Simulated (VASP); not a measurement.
# BeCdO2 (P1) in VASP: relaxation of cell and atoms with PBE

Aim: the relaxation of cell and atoms of BeCdO2 with PBE.

Everything below comes from runs of VASP 6.6.1. Logs are shortened: lines on timing, memory, paths and dates and some standing lists are left out, and cuts for length are marked.

### Step 1. The crystal as given

The typed cell holds 12 atoms: a = 5.040 Å, b = 4.979 Å, c = 5.678 Å, α = 89.35°, β = 90.40°, γ = 119.90°.

The cell was built by a generator and needn't be a form met in nature.

### Step 2. Relaxation of cell and atoms, PBE

Contents of INCAR:

```
ALGO = Fast
EDIFF = 1E-5
EDIFFG = -0.03
ENCUT = 520
GGA = PE
IBRION = 2
ISIF = 3
ISMEAR = 0
ISYM = 0
LASPH = T
LCHARG = F
LREAL = Auto
LWAVE = F
NELM = 80
NSW = 110
PREC = Normal
SIGMA = 0.05
```

Contents of KPOINTS:

```
k-points
0
Gamma
  4 4 3
```

Contents of POSCAR:

```
BeCdO2
1.0
    5.0400585100      0.0224565100     -0.0174367300
   -2.5005818500      4.3050716100      0.0283618100
   -0.0196551400      0.0255680700      5.6777246600
Be Cd O
3 3 6
Direct
    0.4421630100      0.0145600900      0.8347391800
    0.5817195700      0.5777972000      0.4711614100
    0.9970571900      0.4125461000      0.1457464100
    0.6453638300      0.6110794800      0.9782654300
    0.3610610600      0.9926959000      0.3011003800
    0.0770743900      0.3559194600      0.6842221100
    0.4300347900      0.2869085000      0.6841412400
    0.1369209900      0.6885117800      0.9700340300
    0.8359073500      0.5348751400      0.3786256800
    0.5889025600      0.8604947300      0.6406132900
    0.2789544000      0.4159115800      0.2779119200
    0.7347986800      0.1592941400      0.0555034200
```

Potentials or basis: VASP PAW PBE potentials, release 64 (Be, Cd, O).

Run with:

```bash
$ cat potpaw_PBE.64/Be/POTCAR potpaw_PBE.64/Cd/POTCAR potpaw_PBE.64/O/POTCAR > POTCAR
$ mpirun -np 1 vasp_std > vasp.out
```

OUTCAR:

```text
EDIFF = 1E-5
   EDIFFG = -0.03
   ENCUT = 520
   GGA = PE
   IBRION = 2
   ISIF = 3
   ISMEAR = 0
   ISYM = 0
   LASPH = T
   LREAL = Auto
   NELM = 80
   NSW = 110
   PREC = Normal

 ion  position               nearest neighbor table
   1  0.442  0.015  0.835-   7 1.62  10 1.72   8 1.76  12 1.79   5 2.67   4 2.75   4 2.78   6 2.91
                             6 2.98   5 3.05
   2  0.582  0.578  0.471-   9 1.50  10 1.70  11 1.72   7 1.74   6 2.52   5 2.73   4 2.81   4 2.89
                             5 2.94
   3  0.997  0.413  0.146-  12 1.39   8 1.55  11 1.59   9 1.82   4 2.59   5 2.69   6 2.69   5 2.96
                             4 3.06
   4  0.645  0.611  0.978-   7 2.20   8 2.31  11 2.34  10 2.36  12 2.54   9 2.56  12 2.58   3 2.59
                             1 2.75   8 2.77   1 2.78   2 2.81   2 2.89   6 2.99   3 3.06   5 3.23
   5  0.361  0.993  0.301-  12 2.15   8 2.33  11 2.34  10 2.48   9 2.52   7 2.56   9 2.60   1 2.67
                             3 2.69  11 2.69   2 2.73   2 2.94   3 2.96   1 3.05   4 3.23   4 3.44
   6  0.077  0.356  0.684-   7 1.97   8 2.24  10 2.48  11 2.48   9 2.51   2 2.52  10 2.56  12 2.59
                             3 2.69   1 2.91   1 2.98   4 2.99   4 3.46   5 3.49   5 3.57   4 3.62
   7  0.430  0.287  0.684-   1 1.62   2 1.74   6 1.97   4 2.20   5 2.56
   8  0.137  0.689  0.970-   3 1.55   1 1.76   6 2.24   4 2.31   5 2.33   4 2.77
   9  0.836  0.535  0.379-   2 1.50   3 1.82   6 2.51   5 2.52   4 2.56   5 2.60
  10  0.589  0.860  0.641-   2 1.70   1 1.72   4 2.36   6 2.48   5 2.48   6 2.56
  11  0.279  0.416  0.278-   3 1.59   2 1.72   4 2.34   5 2.34   6 2.48   5 2.69
  12  0.735  0.159  0.056-   3 1.39   1 1.79   5 2.15   4 2.54   4 2.58   6 2.59

IMPORTANT INFORMATION: All symmetrisations will be switched off!
NOSYMM: (Re-)initialisation of all symmetry stuff for point group C_1.

----------------------------------------------------------------------------------------

                                     Primitive cell

  volume of cell :     123.5090

  direct lattice vectors                    reciprocal lattice vectors
     5.040058510  0.022456510 -0.017436730     0.197898813  0.114947549  0.000167451
    -2.500581850  4.305071610  0.028361810    -0.001035938  0.231689350 -0.001046935
    -0.019655140  0.025568070  5.677724660     0.000612937 -0.000804340  0.176132636

  length of vectors
     5.040138700  4.978690144  5.677816250     0.228860017  0.231694032  0.176135539

  position of ions in fractional coordinates (direct lattice)
     0.442163010  0.014560090  0.834739180
     0.581719570  0.577797200  0.471161410
     0.997057190  0.412546100  0.145746410
     0.645363830  0.611079480  0.978265430
     0.361061060  0.992695900  0.301100380
     0.077074390  0.355919460  0.684222110
     0.430034790  0.286908500  0.684141240
     0.136920990  0.688511780  0.970034030
     0.835907350  0.534875140  0.378625680
     0.588902560  0.860494730  0.640613290
     0.278954400  0.415911580  0.277911920
     0.734798680  0.159294140  0.055503420

  ion indices of the primitive-cell ions
   primitive index   ion index
                 1           1
                 2           2
                 3           3
                 4           4
                 5           5
                 6           6
                 7           7
[... 88 lines left out ...]
   NELECT =      78.0000    total number of electrons
   NUPDOWN=      -1.0000    fix difference up-down
   EMIN   =  10.00;   EMAX   =-10.00  energy-range for DOS
   EFERMI =   0.00;   METHOD = LEGACY
   ISMEAR =     0;   SIGMA  =   0.05  broadening in eV -4-tet -1-fermi 0-gaus
   EFERMI_NEDOS =   21; number of points for ismear=-14 and -15
   IALGO  =     68    algorithm
   IMIX   =      4    mixing-type and parameters
     AMIX     =   0.40;   BMIX     =  1.00
     AMIX_MAG =   1.60;   BMIX_MAG =  1.00
  volume/ion in A,a.u.               =      10.29        69.46
  Fermi-wavevector in a.u.,A,eV,Ry     =   1.404560  2.654233 26.841404  1.972788
  Thomas-Fermi vector in A             =   2.527109
   LORBIT       =      0    0 simple, 1 ext, 2 COOP (PROOUT), +10 PAW based schemes
   GGA     = PE    functional components
   LHFCALC =     F    Hartree Fock is set to
   AEXX    =    0.0000 exact exchange contribution
   IVDW    =     0    specifies the selected vdW correction
   LEPSILON=     F    determine dielectric tensor
   LRPA    =     F    only Hartree local field effects (RPA)
 conjugate gradient relaxation of ions
 non-spin polarized calculation
 RMM-DIIS sequential band-by-band and
 Gauss-broadening in eV      SIGMA  =   0.05
  energy-cutoff  :      520.00
  volume of cell :      123.51
 maximum number of plane-waves:      3346
   NGX = 19   NGY = 19   NGZ = 21

--------------------------------------- Ionic step        1  -------------------------------------------

 number of electron      78.0000046 magnetization

 Free energy of the ion-electron system (eV)
  ---------------------------------------------------
  ext. energy  EPLUGINS =         0.00000000
  ---------------------------------------------------
  free energy    TOTEN  =       -61.87182405 eV

  energy without entropy =      -61.87182405  energy(sigma->0) =      -61.87182405

 E-fermi :   2.7744     XC(G=0): -11.2389

 val. band max:        2.5172609740   @ k =  -0.0000   0.5000  -0.0000
 cond. band min:       3.6108810318   @ k =   0.0000   0.0000   0.0000
 fundamental gap:      1.0936200578
 Fermi energy:         2.7744340875

 k-point     1 :       0.0000    0.0000    0.0000
  band No.  band energies     occupation
      1     -16.0406      2.00000
      2     -15.3048      2.00000
      3     -14.7266      2.00000
      4     -14.4786      2.00000
      5     -14.0935      2.00000
      6     -13.6673      2.00000
[... 1298 lines left out ...]
  FREE ENERGIE OF THE ION-ELECTRON SYSTEM (eV)
  ---------------------------------------------------
  free  energy   TOTEN  =       -63.7113442573 eV

  energy  without entropy=      -63.7113442573  energy(sigma->0) =      -63.71134426

[... ionic steps 4 to 15 ...]

--------------------------------------- Ionic step       16  -------------------------------------------

 number of electron      78.0000025 magnetization

------------------------ aborting loop because EDIFF is reached ----------------------------------------
[... 87 lines left out ...]
--------------------------------------- Ionic step       18  -------------------------------------------

 number of electron      78.0000019 magnetization

 Free energy of the ion-electron system (eV)
  ---------------------------------------------------
  ext. energy  EPLUGINS =         0.00000000
  ---------------------------------------------------
  free energy    TOTEN  =       -64.44376283 eV

  energy without entropy =      -64.44376283  energy(sigma->0) =      -64.44376283

 E-fermi :   2.1973     XC(G=0): -11.0955

 val. band max:        1.9166385947   @ k =   0.2500   0.0000  -0.0000
 cond. band min:       3.3410998379   @ k =   0.0000   0.0000   0.0000
 fundamental gap:      1.4244612432
 Fermi energy:         2.1972871872

 k-point     1 :       0.0000    0.0000    0.0000
  band No.  band energies     occupation
      1     -15.8171      2.00000
      2     -14.8400      2.00000
      3     -14.8281      2.00000
      4     -14.3999      2.00000
      5     -14.3850      2.00000
      6     -14.3775      2.00000
[... 1206 lines left out ...]
  FREE ENERGIE OF THE ION-ELECTRON SYSTEM (eV)
  ---------------------------------------------------
  free  energy   TOTEN  =       -64.4437628256 eV

  energy  without entropy=      -64.4437628256  energy(sigma->0) =      -64.44376283

 reached required accuracy - stopping structural energy minimisation
```

CONTCAR:

```text
BeCdO2
   1.00000000000000
     5.0780233780145307   -0.0017886588109820   -0.0015819412501278
    -2.5399488430895656    4.4003331356218380   -0.0003841151806330
    -0.0011663640812280   -0.0015559714609789    5.7237311369678174
  Be              Cd              O
     3     3     6
Direct
     0.4430277584707477    0.9924575655370768    0.8275121016759329
     0.5744623160529380    0.5573614958109384    0.4927489502790662
     0.0095923684018017    0.4281831721205333    0.1605560331143494
     0.6743877930243725    0.6581677289413114    0.9917669552028150
     0.3445603244737093    0.9929735776146333    0.3277028697796570
     0.0087272601843753    0.3272184039718168    0.6606499519865970
     0.4284055678628311    0.2802312910321612    0.7074076818858572
     0.1392581529355047    0.7028183983601826    0.9450398243467859
     0.8794477408011684    0.5714751306192155    0.3771668796976279
     0.5882361840172348    0.8601554022234629    0.6125656458853227
     0.3013146635968169    0.4151196587953183    0.2759474805274641
     0.7185376901784982    0.1244322749733547    0.0430001256185296

  0.00000000E+00  0.00000000E+00  0.00000000E+00
  0.00000000E+00  0.00000000E+00  0.00000000E+00
  0.00000000E+00  0.00000000E+00  0.00000000E+00
  0.00000000E+00  0.00000000E+00  0.00000000E+00
  0.00000000E+00  0.00000000E+00  0.00000000E+00
  0.00000000E+00  0.00000000E+00  0.00000000E+00
  0.00000000E+00  0.00000000E+00  0.00000000E+00
  0.00000000E+00  0.00000000E+00  0.00000000E+00
  0.00000000E+00  0.00000000E+00  0.00000000E+00
  0.00000000E+00  0.00000000E+00  0.00000000E+00
  0.00000000E+00  0.00000000E+00  0.00000000E+00
  0.00000000E+00  0.00000000E+00  0.00000000E+00
```

Run time: 14 min. Hardware: 1 thread of Intel Xeon Platinum 8259CL at 2.50GHz (Skylake/Cascade Lake), shared host; peak memory 0.23 GiB.

Results:

- Free energy: -64.4438 eV
- Relaxed volume: 10.66 Å³/atom
- Relaxed cell: a = 5.078 Å, b = 5.081 Å, c = 5.724 Å, α = 90.01°, β = 90.03°, γ = 120.01°
- Space group after relaxing (to 0.05 Å): P3_121 (No. 152)
- Energy gained by relaxing: 214.3 meV/atom
- Ionic steps: 18
- Pressure after relaxing: 0.1 GPa
- Largest force after relaxing: 0.023 eV/Å
- Band gap on the k mesh: 1.42 eV, indirect (least direct gap 1.43 eV)

Forces in eV/Å, atoms in the order of the input:
```
Be   0.009 -0.010 -0.004
Be   0.001  0.010  0.001
Be  -0.004 -0.006 -0.002
Cd  -0.001 -0.009  0.011
Cd   0.001 -0.007 -0.006
Cd   0.003  0.011 -0.002
O   -0.015  0.014  0.007
O    0.004  0.005 -0.010
O   -0.011  0.003 -0.004
O    0.009  0.004 -0.005
O   -0.013 -0.011  0.015
O    0.017 -0.004 -0.001
```

Step by step:
```tsv
step	energy change (eV)	largest force (eV/Å)	pressure (GPa)	volume (Å³)
1	0.0000	6.1117	14.21	123.51
2	-1.3379	2.2680	-9.41	140.53
3	-1.8395	1.3346	-3.43	133.13
4	-2.3076	0.7313	-1.94	130.45
5	-2.4179	0.6283	0.02	128.41
6	-2.5117	0.3686	0.29	127.87
7	-2.5216	0.3081	0.51	127.64
8	-2.5504	0.1873	-0.24	128.21
9	-2.5527	0.2584	-0.55	128.43
10	-2.5646	0.1179	0.17	127.85
11	-2.5652	0.1104	0.29	127.70
12	-2.5694	0.0622	-0.09	128.01
13	-2.5696	0.0670	-0.14	128.09
14	-2.5708	0.0393	0.02	127.93
15	-2.5708	0.0501	0.09	127.89
16	-2.5715	0.0344	-0.02	127.95
17	-2.5715	0.0411	-0.07	127.97
18	-2.5719	0.0230	0.06	127.87
```

Final structure:
```
Be Cd O
1.0
     5.07802   -0.00179   -0.00158
    -2.53995    4.40033   -0.00038
    -0.00117   -0.00156    5.72373
Be Cd O
3 3 6
Direct
  0.44303 0.99246 0.82751
  0.57446 0.55736 0.49275
  0.00959 0.42818 0.16056
  0.67439 0.65817 0.99177
  0.34456 0.99297 0.32770
  0.00873 0.32722 0.66065
  0.42841 0.28023 0.70741
  0.13926 0.70282 0.94504
  0.87945 0.57148 0.37717
  0.58824 0.86016 0.61257
  0.30131 0.41512 0.27595
  0.71854 0.12443 0.04300
```
